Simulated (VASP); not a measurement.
Method: PBEsol GGA, VASP's PBE PAW potentials (set 64) (plane waves; VASP).

Input for VASP

**KPOINTS**
```
K-points
0
Gamma
  7 7 7
0 0 0
```

File POSCAR:
```
PbTe
1
    0.0000000000     3.2300000000     3.2300000000
    3.2300000000     0.0000000000     3.2300000000
    3.2300000000     3.2300000000     0.0000000000
Te Pb
1 1
Direct
  0.5000000000   0.5000000000   0.5000000000
  0.0000000000   0.0000000000   0.0000000000
```

INCAR:
```
SYSTEM = PbTe
PREC = Accurate
ENCUT = 520
EDIFF = 1E-6
NELM = 100
ALGO = Normal
LREAL = .FALSE.
LASPH = .TRUE.
ISMEAR = 0
SIGMA = 0.05
GGA = PS
LMAXMIX = 4
LWAVE = .FALSE.
LCHARG = .FALSE.
IBRION = 2
ISIF = 3
NSW = 60
EDIFFG = -0.01
```

POTCAR, in this order: Te Pb_d (PBE.64 set). Program: vasp_std.

Output of the run:

**OSZICAR**
```
       N       E                     dE             d eps       ncg     rms          rms(c)
DAV:   1     0.149959631448E+03    0.14996E+03   -0.92006E+03   560   0.137E+03
DAV:   2     0.263610558141E+01   -0.14732E+03   -0.14483E+03   590   0.332E+02
DAV:   3    -0.809769666338E+01   -0.10734E+02   -0.10701E+02   740   0.968E+01
DAV:   4    -0.837009534880E+01   -0.27240E+00   -0.27231E+00   666   0.190E+01
DAV:   5    -0.837968678739E+01   -0.95914E-02   -0.95913E-02   762   0.301E+00    0.336E+00
DAV:   6    -0.826562411684E+01    0.11406E+00   -0.27002E-01   764   0.451E+00    0.210E+00
DAV:   7    -0.825993159662E+01    0.56925E-02   -0.75442E-02   702   0.169E+00    0.883E-01
DAV:   8    -0.826023549920E+01   -0.30390E-03   -0.84287E-03   662   0.108E+00    0.125E-01
DAV:   9    -0.826018142363E+01    0.54076E-04   -0.10625E-03   802   0.363E-01    0.385E-02
DAV:  10    -0.826018337359E+01   -0.19500E-05   -0.90638E-05   670   0.929E-02    0.233E-02
DAV:  11    -0.826018592269E+01   -0.25491E-05   -0.20996E-05   682   0.369E-02    0.121E-02
DAV:  12    -0.826018592965E+01   -0.69635E-08   -0.12693E-06   478   0.104E-02
   1 F= -.82601859E+01 E0= -.82601859E+01  d E =-.826019E+01
       N       E                     dE             d eps       ncg     rms          rms(c)
DAV:   1    -0.828856688817E+01   -0.28381E-01   -0.87439E-01   680   0.167E+01    0.895E-01
DAV:   2    -0.826481387289E+01    0.23753E-01   -0.49322E-02   692   0.415E+00    0.325E-01
DAV:   3    -0.826077925380E+01    0.40346E-02   -0.17396E-02   686   0.224E+00    0.627E-02
DAV:   4    -0.826080601887E+01   -0.26765E-04   -0.28955E-04   572   0.176E-01    0.509E-02
DAV:   5    -0.826082262773E+01   -0.16609E-04   -0.73922E-05   648   0.887E-02    0.136E-02
DAV:   6    -0.826082187929E+01    0.74844E-06   -0.66986E-06   662   0.461E-02
   2 F= -.82608219E+01 E0= -.82608219E+01  d E =-.635950E-03
       N       E                     dE             d eps       ncg     rms          rms(c)
DAV:   1    -0.826310980445E+01   -0.22872E-02   -0.69930E-02   680   0.480E+00    0.250E-01
DAV:   2    -0.826125410868E+01    0.18557E-02   -0.38248E-03   692   0.115E+00    0.917E-02
DAV:   3    -0.826092932524E+01    0.32478E-03   -0.14013E-03   692   0.635E-01    0.179E-02
DAV:   4    -0.826092910870E+01    0.21654E-06   -0.23175E-05   572   0.515E-02    0.144E-02
DAV:   5    -0.826092722296E+01    0.18857E-05   -0.59115E-06   638   0.256E-02    0.416E-03
DAV:   6    -0.826092702512E+01    0.19784E-06   -0.50509E-07   298   0.132E-02
   3 F= -.82609270E+01 E0= -.82609270E+01  d E =-.741095E-03
```

File OUTCAR:
```
------------------------ aborting loop because EDIFF is reached ----------------------------------------
  FORCE on cell =-STRESS in cart. coord.  units (eV):
  Direction    XX          YY          ZZ          XY          YZ          ZX
  --------------------------------------------------------------------------------------
  Total       -0.0028568     -0.0028568     -0.0028568      0.0000000      0.0000000     -0.0000000
  in kB       -0.0685159     -0.0685159     -0.0685159      0.0000000      0.0000000     -0.0000000
  external PRESSURE =      -0.0685159 kB  Pullay stress =       0.0000000 kB
  volume of cell :       66.80
      direct lattice vectors                 reciprocal lattice vectors
     0.000000000  3.220490092  3.220490092    -0.155255873  0.155255873  0.155255873
     3.220490092  0.000000000  3.220490092     0.155255873 -0.155255873  0.155255873
     3.220490092  3.220490092  0.000000000     0.155255873  0.155255873 -0.155255873
  FREE ENERGIE OF THE ION-ELECTRON SYSTEM (eV)
  ---------------------------------------------------
  free  energy   TOTEN  =        -8.2609270251 eV

  energy  without entropy=       -8.2609270251  energy(sigma->0) =       -8.26092703

 reached required accuracy - stopping structural energy minimisation
```
(Selected blocks of OUTCAR.)

### CONTCAR
```
PbTe
   1.00000000000000
     0.0000000000000000    3.2204900924581348    3.2204900924581348
     3.2204900924581348    0.0000000000000000    3.2204900924581348
     3.2204900924581348    3.2204900924581348    0.0000000000000000
  Te              Pb
     1     1
Direct
     0.5000000000000000    0.5000000000000000    0.5000000000000000
     0.0000000000000000    0.0000000000000000    0.0000000000000000
```

OUTCAR:
```
 val. band max:        5.4736069881   @ k =   0.4286   0.0000   0.0000

 cond. band min:       6.4165644459   @ k =   0.4286   0.0000   0.0000


 Fermi energy:         5.6877134816

 k-point     1 :       0.0000    0.0000    0.0000
  band No.  band energies     occupation
      1     -11.0572      2.00000
      2     -11.0572      2.00000
      3     -11.0455      2.00000
      4     -11.0455      2.00000
      5     -11.0455      2.00000
      6      -6.5303      2.00000
      7      -0.0038      2.00000
      8       4.2143      2.00000
      9       4.2143      2.00000
     10       4.2143      2.00000
     11       9.6548      0.00000
     12       9.6548      0.00000
     13       9.6548      0.00000
     14      11.3217      0.00000

 k-point     2 :       0.1429    0.0000    0.0000
  band No.  band energies     occupation
      1     -11.0598      2.00000
      2     -11.0598      2.00000
      3     -11.0449      2.00000
      4     -11.0425      2.00000
      5     -11.0425      2.00000
      6      -6.3530      2.00000
      7      -0.5758      2.00000
      8       4.2670      2.00000
      9       4.2670      2.00000
     10       4.5272      2.00000
     11       8.6780      0.00000
     12       8.9035      0.00000
     13       8.9035      0.00000
     14      11.1293      0.00000

 k-point     3 :       0.2857    0.0000    0.0000
  band No.  band energies     occupation
      1     -11.0665      2.00000
      2     -11.0665      2.00000
      3     -11.0439      2.00000
      4     -11.0346      2.00000
      5     -11.0346      2.00000
      6      -5.8510      2.00000
      7      -1.7724      2.00000
      8       4.4306      2.00000
      9       4.4306      2.00000
     10       5.0401      2.00000
     11       7.3500      0.00000
     12       7.7291      0.00000
     13       7.7291      0.00000
     14      11.6830      0.00000

 k-point     4 :       0.4286    0.0000    0.0000
  band No.  band energies     occupation
...
```

Unless said otherwise, spin-orbit coupling is left out, though it shifts the bands of the heavy elements here.

The compound is PbTe in the rock salt structure. This run relaxes it. Symmetry was kept, so distortions that lower it aren't found. The 7×7×7 Γ-centred mesh misses the L point, where PbTe has its band edges, so the valence band maximum and conduction band minimum printed above give too wide a gap.
